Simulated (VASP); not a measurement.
VASP runs on MgB$_{2}$ (AlB2 type) share one base input (PBE GGA, plane waves, VASP's PBE PAW potentials (set 64)) and change the settings named in each case.

INCAR:
```
SYSTEM = MgB2
PREC = Accurate
ENCUT = 520
EDIFF = 1E-6
NELM = 100
ALGO = Normal
LREAL = .FALSE.
LASPH = .TRUE.
ISMEAR = 1
SIGMA = 0.1
GGA = PE
LWAVE = .FALSE.
LCHARG = .FALSE.
ISIF = 2
```

### POSCAR
```
MgB2
1
    1.4989860000    -2.6475740000     0.0000000000
    1.4989860000     2.6475740000     0.0000000000
    0.0000000000     0.0000000000     3.6252630000
Mg B
1 2
Direct
  0.0000000000   0.0000000000   0.0000000000
  0.3333330000   0.6666670000   0.5000000000
  0.6990050000   0.3656710000   0.5000000000
```

KPOINTS:
```
Automatic mesh
0
Gamma
11 11 8
0 0 0
```

POTCAR, in this order: Mg B (PBE.64 set). Program: vasp_std.

```tsv
change	E(σ→0) (eV/atom)	largest force (eV/Å)	−TS (eV)
base run	-5.0770	1.091	-0.0004
ISMEAR = 0, NELECT = 7.5, SIGMA = 0.05	-5.9162	1.184	-0.0015
ISMEAR = 0, NELECT = 7.9, SIGMA = 0.05	-5.2537	1.027	-0.0010
ISMEAR = 0, NELECT = 7.98, SIGMA = 0.05	-5.1128	1.076	-0.0010
ISMEAR = 0, NELECT = 8.02, SIGMA = 0.05	-5.0411	1.105	-0.0011
ISMEAR = 0, NELECT = 8.1, SIGMA = 0.05	-4.8961	1.124	-0.0008
ISMEAR = 0, NELECT = 8.5, SIGMA = 0.05	-4.1088	1.598	-0.0009
```
Charged cells carry a uniform compensating background. Their energies depend on the arbitrary zero of the average potential, so the fall in energy as electrons are removed doesn't mean that the crystal becomes more stable.

Left out are runs that ran out of time, are held back, or changed the cell or the kind of run, fixed moments of cells without a moment, rows past the twelfth, gaps on odd meshes, pressures of charged cells and columns that move by less than the noise.

The compound is MgB2 in the AlB2 type structure. The cell was not relaxed at this level, it is distorted from the ideal structure.
